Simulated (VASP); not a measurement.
An input for the unnamed code (written as the equivalent of a VASP run, and not itself run):

Unnamed-code input:
```yaml
crystal:
  lattice:
    - [0.0405549, 2.0277431, 2.0277431]
    - [2.0682980, 0.0000000, 2.0682980]
    - [2.0277431, 2.0277431, 0.0405549]
  atoms:
    - { symbol: Li, position: [0.0000000, 0.0000000, 0.0000000] }
    - { symbol: F, position: [0.5000000, 0.5000000, 0.5000000] }
kpoints:
  mp_grid: { grid: [10, 10, 10] }
hamiltonian:
  xc: pbe
  pseudopotentials: { kind: paw }
scf:
  occupations: { method: gaussian, width: 0.05 }
  max_iter: 100
output: { forces: true, stress: true, eigenvalues: true }
```

Q: Write the VASP files for the same calculation (PBE).

A: Several could match; the one computed here: 
KPOINTS:
```
Automatic mesh
0
Gamma
10 10 10
0 0 0
```

**POSCAR**
```
LiF
1
    0.0405548623     2.0277431141     2.0277431141
    2.0682979764     0.0000000000     2.0682979764
    2.0277431141     2.0277431141     0.0405548623
Li F
1 1
Direct
  0.0000000000   0.0000000000   0.0000000000
  0.5000000000   0.5000000000   0.5000000000
```

INCAR:
```
! general
SYSTEM  =  LiF
PREC    =  Accurate
ENCUT   =  600   ! plane-wave cut-off (eV)
LREAL   =  .FALSE.
LASPH   =  .TRUE.   ! aspherical one-centre terms

! electronic loop
EDIFF   =  1E-7   ! SCF stop (eV)
NELM    =  100   ! most electronic steps
ALGO    =  Normal   ! blocked Davidson

! smearing
ISMEAR  =  0
SIGMA   =  0.05   ! width (eV)

! functional
GGA     =  PE

! ions
ISIF    =  2   ! forces and stress, cell fixed

! output
LWAVE   =  .FALSE.
LCHARG  =  .FALSE.
```

POTCAR, in this order: Li_sv F (PBE.64 set). Program: vasp_std.

The two are equivalent in intent, not identical: each code has its own PAW files, so the cut-off isn't converted (ENCUT is set for VASP's; basis.ecutwfc is left out, and the unnamed code then takes the one that its files recommend); the unnamed code stops its SCF on the density residual and VASP on the energy change (EDIFF).

The compound is LiF in the rock salt structure. This cell was strained or had an atom moved on purpose.
